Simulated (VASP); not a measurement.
Elastic constants (GPa) of a crystal from PBEsol GGA, VASP's PBE PAW potentials (set 64) (VASP):

```json
[
 {"": "xx", "xx": "93.2", "yy": "11.7", "zz": "48.2", "yz": "0.0", "xz": "0.0", "xy": "0.0"},
 {"": "yy", "xx": "11.7", "yy": "73.2", "zz": "12.0", "yz": "0.0", "xz": "0.0", "xy": "0.0"},
 {"": "zz", "xx": "48.2", "yy": "12.0", "zz": "86.4", "yz": "0.0", "xz": "0.0", "xy": "0.0"},
 {"": "yz", "xx": "0.0", "yy": "0.0", "zz": "0.0", "yz": "12.2", "xz": "0.0", "xy": "0.0"},
 {"": "xz", "xx": "0.0", "yy": "0.0", "zz": "0.0", "yz": "0.0", "xz": "66.8", "xy": "0.0"},
 {"": "xy", "xx": "0.0", "yy": "0.0", "zz": "0.0", "yz": "0.0", "xz": "0.0", "xy": "7.1"}
]
```

Q: Work out the Voigt, Reuss and Hill moduli, Young's modulus and Poisson's ratio.

A: All eigenvalues are positive (smallest 7.1 GPa), so the crystal is stable. K_V = (C11+C22+C33+2(C12+C13+C23))/9 = (252.8 + 2×71.9)/9 = 44.1 GPa; G_V = (252.8 − 71.9 + 3×86.1)/15 = 29.3 GPa. From the compliances, K_R = 41.4 GPa and G_R = 16.0 GPa. Hill: K = 42.7 GPa, G = 22.6 GPa, E = 9KG/(3K+G) = 57.7 GPa, ν = (3K−2G)/(2(3K+G)) = 0.275. K/G = 1.89, above Pugh's 1.75; universal anisotropy A^U = 4.23.

Q: With a density of 6.43 g/cm³, what are the mean sound speeds?

A: v_l = √((K+4G/3)/ρ) = 3.37 km/s and v_t = √(G/ρ) = 1.88 km/s. The crystal is SnSe (space group Cmcm), orthorhombic.

The structure comes from a computed database's SnSe entry (Cmcm); how it stands against other phases isn't given here. It was relaxed first, which changed the volume by -7 %.
